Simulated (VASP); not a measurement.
Mg2CdO3:

```xyz
6
Lattice="5.0196 0.0000 0.0000 -2.5098 4.3471 0.0000 0.0000 0.0000 4.1181" Properties=species:S:1:pos:R:3 pbc="T T T"
Mg    2.5098    1.4490    1.2066
Mg    0.0000    2.8981    2.9115
Cd    0.0000    0.0000    2.0591
O     2.5098    0.0000    0.0000
O    -1.2549    2.1735    0.0000
O     1.2549    2.1735    0.0000
```

The cell was built by a generator and needn't be a form met in nature.

```yaml
Program: VASP 6.6.1
Task: relaxation of cell and atoms
Functional: PBE
Potentials_or_basis: VASP PAW PBE potentials, release 64 (Mg, Cd, O)
Cutoff: 520 eV
k_mesh: 3 × 3 × 4
Occupations: gaussian, width 0.15 eV
Spin: no spin polarisation
```

At the start: pressure 5.9 GPa; volume 14.98 Å³/atom.

How do energy, volume and symmetry change on relaxing?

Over 18 steps the energy falls by 958.2 meV/atom and the volume is 11.84 Å³/atom (-21.0 %); space group P6/mmm (No. 191, to 0.05 Å).

Step by step:
```csv
step,energy change (eV),largest force (eV/Å),pressure (GPa),volume (Å³)
1,0.0000,0.3141,5.87,89.86
2,-1.0522,0.4932,-1.86,96.85
3,-1.9025,0.9997,-18.01,115.43
4,-2.0619,1.0344,-11.06,106.60
5,-2.6242,0.6771,-12.47,105.37
6,-3.3755,0.2888,-14.04,99.81
7,-3.3588,0.1353,-13.87,101.15
8,-3.9169,0.7966,-9.79,93.40
9,-4.2410,1.8777,-1.07,83.72
10,-4.2421,1.9786,0.01,82.94
11,-4.4168,1.9712,0.08,81.40
12,-4.9129,1.8384,0.92,76.88
13,-5.5243,0.9641,7.37,68.36
14,-5.7360,0.1572,-1.61,72.43
15,-5.7360,0.1542,-1.66,72.45
16,-5.7480,0.0430,-0.73,71.60
17,-5.7483,0.0172,-0.43,71.42
18,-5.7492,0.0083,0.23,71.03
```

Final structure:
```
Mg Cd O
1.0
     5.43495    0.00000    0.00000
    -2.71747    4.70680    0.00000
     0.00000    0.00000    2.77677
Mg Cd O
2 1 3
Direct
  0.66667 0.33333 0.49955
  0.33333 0.66667 0.50045
  0.00000 0.00000 0.50000
  0.50000 0.00000 0.00000
  0.00000 0.50000 0.00000
  0.50000 0.50000 0.00000
```

Caveat: the k mesh is coarse (spacing up to 0.48 Å⁻¹), so the values aren't converged; the volume moved by over 15 % at a fixed basis, so the end points are rough; the relaxation stopped at a loose force limit of 0.08 eV/Å, so its end isn't a converged minimum.

Cost: the PBE cell relaxation behind this (6 atoms in its input) took 87 s on one MPI rank of Intel Xeon Platinum 8488C (Sapphire Rapids). Command: `mpirun -np 1 vasp_std > vasp.out`. The host was shared with other jobs, which can slow a run.
